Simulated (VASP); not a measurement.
A convergence study with VASP on PbS (space group no. 225 when undisturbed): a few settings are varied, all else stays as given below, so the limit is that of these other settings. One atom is moved off its site, so that forces are finite.

```yaml
crystal:
  lattice:
    - [0.00000, 2.95515, 2.95515]
    - [2.95515, 0.00000, 2.95515]
    - [2.95515, 2.95515, 0.00000]
  atoms:
    - { symbol: Pb, position: [0.00846, 0.00846, 0.99154] }
    - { symbol: S, position: [0.50000, 0.50000, 0.50000] }
```

Computed with PBEsol GGA, VASP's PBE PAW potentials (set 64) (plane waves; VASP 6.6.1). The last row used: 300 eV cut-off, 7×7×7 Γ-centred mesh, Fermi-Dirac smearing of 0.020 eV, potentials Pb_d S.

```tsv
setting	pressure (GPa)	irreducible k-points
NBANDS = 10	-0.76	40
NBANDS = 11	-0.76	40
NBANDS = 12	-0.77	40
NBANDS = 13	-0.77	40
NBANDS = 14	-0.77	40
NBANDS = 16	-0.77	40
NBANDS = 20	-0.77	40
NBANDS = 26	-0.77	40
NBANDS = 42	-0.76	40
```

VASP warned of too few bands at NBANDS = 10.

Left out are rungs that failed or repeat a setting and relaxations that didn't move; long series are thinned to 24 rows.

The structure is a typed PbS crystal (space group no. 225). The cell was not relaxed at this level, it is distorted from the ideal structure.
